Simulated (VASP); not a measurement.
Calculation: revTPSS meta-GGA, VASP's PBE PAW potentials (set 64) (plane waves; VASP 6.6.1).

The input files of a VASP run:

### KPOINTS_OPT
```
k-points along high-symmetry lines
10
Line-mode
Reciprocal
  0.000000   0.000000   0.000000 ! GAMMA
  0.500000   0.000000   0.500000 ! X

  0.500000   0.000000   0.500000 ! X
  0.625000   0.250000   0.625000 ! U

  0.375000   0.375000   0.750000 ! K
  0.000000   0.000000   0.000000 ! GAMMA

  0.000000   0.000000   0.000000 ! GAMMA
  0.500000   0.500000   0.500000 ! L

  0.500000   0.500000   0.500000 ! L
  0.500000   0.250000   0.750000 ! W

  0.500000   0.250000   0.750000 ! W
  0.500000   0.000000   0.500000 ! X
```

KPOINTS:
```
Automatic mesh
0
Gamma
11 11 11
0 0 0
```

**POSCAR**
```
Sn
6.5412990
  0.0000000000   0.5000000234   0.5000000234
  0.5000000234   0.0000000000   0.5000000234
  0.5000000234   0.5000000234   0.0000000000
Sn
2
direct
  1.0000000000   1.0000000000   1.0000000000
  0.2500000000   0.2500000000   0.2500000000
```

**INCAR**
```
# general
SYSTEM   =  Sn
PREC     =  Accurate
ENCUT    =  520   # plane-wave cut-off (eV)
LREAL    =  .False.
LASPH    =  .True.

# electronic loop
EDIFF    =  1E-7   # SCF stop (eV)
NELM     =  100   # most electronic steps
ALGO     =  Normal
LMAXMIX  =  4
LMIXTAU  =  .True.

# smearing
ISMEAR   =  -5   # tetrahedra, Bloechl

# functional
METAGGA  =  RTPSS

# ions
ISIF     =  2

# output
LWAVE    =  .False.
LCHARG   =  .False.
LORBIT   =  11   # lm-projected
NEDOS    =  601   # DOS grid
```

POTCAR, in this order: Sn_d (PBE.64 set). Program: vasp_std.

Unless said otherwise, spin-orbit coupling is left out, though it shifts the bands of the heavy elements here.

Estimate the energy per atom (σ→0), band gap (over mesh and band path).

The energy per atom (σ→0) is 14.158 eV/atom and the band gap (over mesh and band path) is none (metal, semimetal or under 0.01 eV).

**OSZICAR**
```
...
DAV:  17     0.283151486025E+02   -0.14737E-04   -0.52200E-06  2194   0.293E-02    0.102E-03
DAV:  18     0.283151491081E+02    0.50563E-06   -0.64428E-07  1658   0.954E-03    0.296E-04
DAV:  19     0.283151485007E+02   -0.60744E-06   -0.20185E-07  1636   0.543E-03    0.316E-04
DAV:  20     0.283151483846E+02   -0.11605E-06   -0.25391E-08  1054   0.254E-03    0.142E-04
DAV:  21     0.283151484060E+02    0.21305E-07   -0.13160E-08  1048   0.126E-03
   1 F= 0.28315148E+02 E0= 0.28315148E+02  d E =0.000000E+00
       N       E                     dE             ncg
       N       E                     dE             ncg
```

The compound is Sn in the diamond structure, grey tin, stable below 13 °C. It was relaxed first.
